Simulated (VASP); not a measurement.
Data:

```
CELL_PARAMETERS angstrom
      4.16969     0.00000     0.00000
      0.00000     4.16969     0.00000
      0.00000     0.00000     4.16969
ATOMIC_POSITIONS crystal
  K  0.00000 0.00000 0.00000
  Zn 0.50000 0.50000 0.50000
  F  0.50000 0.00000 0.50000
  F  0.00000 0.50000 0.50000
  F  0.50000 0.50000 0.00000
```

Level of theory: PBE GGA, VASP's PBE PAW potentials (set 64) (plane waves; VASP 6.6.1). Settings: 520 eV cut-off, 6×6×6 Γ-centred mesh, Gaussian smearing of 0.050 eV, potentials K_sv Zn F.

### Question
The job: KZnF$_{3}$ (cubic perovskite), 5 atoms, PBE, static run, 520 eV, 6×6×6 Γ-centred mesh. Roughly how much core time does it take on a busy server core?

### Answer
About 20 core-seconds (one run on a shared machine, a rough figure). It had 20 irreducible k-points, 25 bands, up to 1980 plane waves and 18 electronic steps.

The compound is KZnF3 in the cubic perovskite structure. This cell is one point of a volume scan, at 1.03 of the reference volume.
